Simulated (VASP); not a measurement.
Here is the system:

```xyz
18
Lattice="3.1863 0.0000 0.0000 0.0000 6.7946 0.0000 0.0000 0.0000 25.5254" Properties=species:S:1:pos:R:3 pbc="T T T"
F      0.0000     3.3973     8.0269
F      0.0000     0.0000    11.4242
F      1.5931     5.4561     9.3654
F      1.5931     1.3385     9.3654
F      0.0000     3.3973    10.7039
F      0.0000     3.3973    14.8214
F      1.5931     2.0588    12.7627
F      1.5931     4.7358    12.7627
F      0.0000     0.0000    14.1012
F      1.5931     5.4561    16.1600
F      1.5931     1.3385    16.1600
F      0.0000     3.3973    17.4985
Zn     0.0000     0.0000     9.3654
Zn     1.5931     3.3973     9.3654
Zn     0.0000     3.3973    12.7627
Zn     1.5931     0.0000    12.7627
Zn     0.0000     0.0000    16.1600
Zn     1.5931     3.3973    16.1600
```

The numbers are results of PBE GGA, VASP's PBE PAW potentials (set 64) (plane waves; VASP), not measurements. Numerical set-up: PREC = Normal, LREAL = Auto, EDIFF = 1E-5, 450 eV cut-off, 6×3×1 Γ-centred mesh, Gaussian smearing of 0.050 eV, potentials F Zn.

Problem. The ions are relaxed. Predict the relaxed structure.

Solution. 
```xyz
18
Lattice="3.1863 0.0000 0.0000 0.0000 6.7946 0.0000 0.0000 0.0000 25.5254" Properties=species:S:1:pos:R:3 pbc="T T T"
F      0.0000     3.3973     8.0962
F      0.0000     0.0000    11.4315
F      1.5931     5.5471     9.1992
F      1.5931     1.2475     9.1992
F      0.0000     3.3973    10.7108
F      0.0000     3.3973    14.8146
F      1.5931     2.0371    12.7627
F      1.5931     4.7575    12.7627
F      0.0000     0.0000    14.0939
F      1.5931     5.5471    16.3262
F      1.5931     1.2475    16.3262
F      0.0000     3.3973    17.4292
Zn     0.0000     0.0000     9.4224
Zn     1.5931     3.3973     9.2420
Zn     0.0000     3.3973    12.7627
Zn     1.5931     0.0000    12.7627
Zn     0.0000     0.0000    16.1030
Zn     1.5931     3.3973    16.2834
```

Problem. How much energy does the relaxation gain?

Solution. The energy (σ→0) changes by -33.2 meV/atom, in 17 ionic steps.

The cell is a thin slab with vacuum, built from ZnF2 (rutile): (110) face.
